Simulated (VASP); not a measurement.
Computed with PBE GGA with D3 dispersion (Becke-Johnson damping), VASP's PBE PAW potentials (set 64) (plane waves; VASP).

Input for VASP

**KPOINTS**
```
Automatic mesh
0
Gamma
6 6 3
0 0 0
```

INCAR:
```
SYSTEM = PbI2
PREC = Accurate
ENCUT = 520
EDIFF = 1E-7
NELM = 100
ALGO = Normal
LREAL = .FALSE.
LASPH = .TRUE.
ISMEAR = 0
SIGMA = 0.05
GGA = PE
IVDW = 12
LMAXMIX = 4
LWAVE = .FALSE.
LCHARG = .FALSE.
ISIF = 4
IBRION = 2
NSW = 30
EDIFFG = -0.01
```

**POSCAR**
```
PbI2
1.0
  2.2982318813  -3.9806545455   0.0000000000
  2.2982318813   3.9806545455   0.0000000000
  0.0000000000   0.0000000000   7.0550951490
Pb I
1 2
Direct
  1.0000000000   0.0000000000   0.0000000000
  0.3333330000   0.6666670000   0.2710688217
  0.6666670000   0.3333330000   0.7289311783
```

POTCAR, in this order: Pb_d I (PBE.64 set). Program: vasp_std.

Output of the run:

OSZICAR:
```
       N       E                     dE             d eps       ncg     rms          rms(c)
DAV:   1     0.229733966240E+03    0.22973E+03   -0.11848E+04   612   0.136E+03
DAV:   2     0.114768965386E+02   -0.21826E+03   -0.21325E+03   724   0.322E+02
DAV:   3    -0.807637672386E+01   -0.19553E+02   -0.19029E+02   790   0.103E+02
DAV:   4    -0.877652323307E+01   -0.70015E+00   -0.69875E+00   810   0.242E+01
DAV:   5    -0.879143215548E+01   -0.14909E-01   -0.14906E-01   776   0.296E+00    0.339E+00
DAV:   6    -0.858026590832E+01    0.21117E+00   -0.55611E-01   764   0.512E+00    0.231E+00
DAV:   7    -0.857523495284E+01    0.50310E-02   -0.19435E-01   742   0.226E+00    0.114E+00
DAV:   8    -0.857821176460E+01   -0.29768E-02   -0.25115E-02   632   0.150E+00    0.217E-01
DAV:   9    -0.857820804984E+01    0.37148E-05   -0.39930E-03   648   0.499E-01    0.948E-02
DAV:  10    -0.857835713794E+01   -0.14909E-03   -0.47958E-04   644   0.177E-01    0.321E-02
DAV:  11    -0.857838397980E+01   -0.26842E-04   -0.65395E-05   698   0.496E-02    0.146E-02
DAV:  12    -0.857838402222E+01   -0.42422E-07   -0.12579E-05   742   0.210E-02    0.466E-03
DAV:  13    -0.857838411938E+01   -0.97152E-07   -0.12386E-06   658   0.660E-03    0.331E-03
DAV:  14    -0.857838409313E+01    0.26245E-07   -0.25286E-07   490   0.339E-03
   1 F= -.94606456E+01 E0= -.94606456E+01  d E =-.946065E+01
       N       E                     dE             d eps       ncg     rms          rms(c)
DAV:   1    -0.857988903626E+01   -0.15049E-02   -0.65408E-02   636   0.132E+00    0.795E-02
DAV:   2    -0.858009661316E+01   -0.20758E-03   -0.28172E-03   660   0.369E-01    0.354E-02
DAV:   3    -0.858008099097E+01    0.15622E-04   -0.60021E-05   808   0.779E-02    0.267E-02
DAV:   4    -0.858006992108E+01    0.11070E-04   -0.14360E-05   824   0.551E-02    0.576E-03
DAV:   5    -0.858007011378E+01   -0.19270E-06   -0.39005E-06   922   0.181E-02    0.483E-03
DAV:   6    -0.858007015805E+01   -0.44273E-07   -0.10982E-07   414   0.283E-03
   2 F= -.94622375E+01 E0= -.94622375E+01  d E =-.159189E-02
       N       E                     dE             d eps       ncg     rms          rms(c)
DAV:   1    -0.858139039762E+01   -0.13203E-02   -0.58883E-01   636   0.395E+00    0.240E-01
DAV:   2    -0.858324105904E+01   -0.18507E-02   -0.25193E-02   660   0.106E+00    0.106E-01
DAV:   3    -0.858309867195E+01    0.14239E-03   -0.52840E-04   750   0.222E-01    0.787E-02
DAV:   4    -0.858299529583E+01    0.10338E-03   -0.12928E-04   820   0.154E-01    0.163E-02
DAV:   5    -0.858299546912E+01   -0.17329E-06   -0.31350E-05   926   0.516E-02    0.143E-02
DAV:   6    -0.858299576708E+01   -0.29796E-06   -0.10239E-06   634   0.858E-03    0.100E-02
DAV:   7    -0.858299640629E+01   -0.63921E-06   -0.98657E-07   618   0.678E-03    0.135E-03
DAV:   8    -0.858299641767E+01   -0.11381E-07   -0.94199E-08   366   0.231E-03
   3 F= -.94648827E+01 E0= -.94648827E+01  d E =-.423711E-02
       N       E                     dE             d eps       ncg     rms          rms(c)
DAV:   1    -0.858308770131E+01   -0.91295E-04   -0.63340E-02   636   0.130E+00    0.781E-02
DAV:   2    -0.858328827753E+01   -0.20058E-03   -0.27382E-03   660   0.361E-01    0.346E-02
DAV:   3    -0.858327313634E+01    0.15141E-04   -0.58466E-05   790   0.767E-02    0.259E-02
DAV:   4    -0.858326254822E+01    0.10588E-04   -0.13679E-05   820   0.531E-02    0.556E-03
DAV:   5    -0.858326273407E+01   -0.18584E-06   -0.36944E-06   932   0.175E-02    0.465E-03
DAV:   6    -0.858326277850E+01   -0.44436E-07   -0.99554E-08   374   0.276E-03
   4 F= -.94650573E+01 E0= -.94650573E+01  d E =-.441172E-02
       N       E                     dE             d eps       ncg     rms          rms(c)
DAV:   1    -0.858370777227E+01   -0.44504E-03   -0.26653E-02   614   0.116E+00    0.108E-01
DAV:   2    -0.858349543745E+01    0.21233E-03   -0.10302E-03   790   0.342E-01    0.615E-02
DAV:   3    -0.858337081468E+01    0.12462E-03   -0.16180E-04   724   0.148E-01    0.286E-02
DAV:   4    -0.858335521796E+01    0.15597E-04   -0.45954E-05   864   0.806E-02    0.542E-03
DAV:   5    -0.858335561605E+01   -0.39809E-06   -0.41175E-06   904   0.177E-02    0.368E-03
DAV:   6    -0.858335575841E+01   -0.14236E-06   -0.16544E-07   454   0.322E-03    0.126E-03
DAV:   7    -0.858335581707E+01   -0.58658E-07   -0.74254E-08   400   0.256E-03
   5 F= -.94651767E+01 E0= -.94651767E+01  d E =-.119437E-03
       N       E                     dE             d eps       ncg     rms          rms(c)
DAV:   1    -0.858661117823E+01   -0.32554E-02   -0.23948E-01   614   0.346E+00    0.326E-01
DAV:   2    -0.858468928207E+01    0.19219E-02   -0.91735E-03   678   0.905E-01    0.183E-01
DAV:   3    -0.858358798592E+01    0.11013E-02   -0.14525E-03   700   0.382E-01    0.866E-02
DAV:   4    -0.858343292833E+01    0.15506E-03   -0.36978E-04   866   0.231E-01    0.171E-02
DAV:   5    -0.858343676575E+01   -0.38374E-05   -0.41099E-05   906   0.544E-02    0.117E-02
DAV:   6    -0.858343808360E+01   -0.13179E-05   -0.14353E-06   644   0.930E-03    0.412E-03
DAV:   7    -0.858343870650E+01   -0.62290E-06   -0.62825E-07   666   0.597E-03    0.121E-03
DAV:   8    -0.858343877958E+01   -0.73085E-07   -0.86285E-08   364   0.197E-03
   6 F= -.94653446E+01 E0= -.94653446E+01  d E =-.287285E-03
```

### OUTCAR
```
------------------------ aborting loop because EDIFF is reached ----------------------------------------
 Edisp (eV)   -0.88191
  FORCE on cell =-STRESS in cart. coord.  units (eV):
  Direction    XX          YY          ZZ          XY          YZ          ZX
  --------------------------------------------------------------------------------------
  Total      -0.28147    -0.28147    -0.27596     0.00000    -0.00000    -0.00000
  in kB      -3.49351    -3.49351    -3.42513     0.00000    -0.00000    -0.00000
  external pressure =       -3.47 kB  Pullay stress =        0.00 kB
  volume of cell :      129.09
      direct lattice vectors                 reciprocal lattice vectors
     2.295231413 -3.975457555  0.000000000     0.217842958 -0.125771686  0.000000000
     2.295231413  3.975457555  0.000000000     0.217842958  0.125771686  0.000000000
    -0.000000000  0.000000000  7.073552966    -0.000000000  0.000000000  0.141371671
  FREE ENERGIE OF THE ION-ELECTRON SYSTEM (eV)
  ---------------------------------------------------
  free  energy   TOTEN  =        -9.4653445872 eV

  energy  without entropy=       -9.4653445872  energy(sigma->0) =       -9.46534459

 reached required accuracy - stopping structural energy minimisation
```
(Selected blocks of OUTCAR.)

### CONTCAR
```
PbI2
   1.00000000000000
     2.2952314130030067   -3.9754575546386470    0.0000000000000000
     2.2952314130030067    3.9754575546386470    0.0000000000000000
    -0.0000000000000000    0.0000000000000000    7.0735529663868419
  Pb              I
     1     2
Direct
     1.0000000000000000    0.0000000000000000    0.0000000000000000
     0.3333330000000032    0.6666669999999968    0.2660021432815866
     0.6666669999999968    0.3333330000000032    0.7339978567184136
```

The compound is PbI2 in the 1T layered structure. This cell is one point of a volume scan, at 1.03 of the reference volume. Symmetry was kept, so distortions that lower it aren't found.
